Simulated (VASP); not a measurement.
All values below come from PBE GGA, VASP's PBE PAW potentials (set 64) (plane waves; VASP). For the first row: Run with 520 eV cut-off, 7×7×7 Γ-centred mesh, Gaussian smearing of 0.050 eV, potentials Ag I.

```tsv
system	energy (eV/atom)
AgI (zinc blende)	-2.3959
Ag atom	-0.1991
I atom	-0.1732
```

Atoms are spin-polarised in a large box without symmetry, with the spin fixed by Hund's rule, and may not be in the lowest state of each functional; no zero-point energy is added.  Spin-orbit coupling is left out, which shifts such energies by up to tenths of an eV for the heavy elements here.

Q: What is the cohesive energy per atom of AgI?

A: The references average (1×(-0.1991) + 1×(-0.1732))/2 = -0.1861 eV, so the cohesive energy is -0.1861 − (-2.3959) = 2.210 eV/atom.
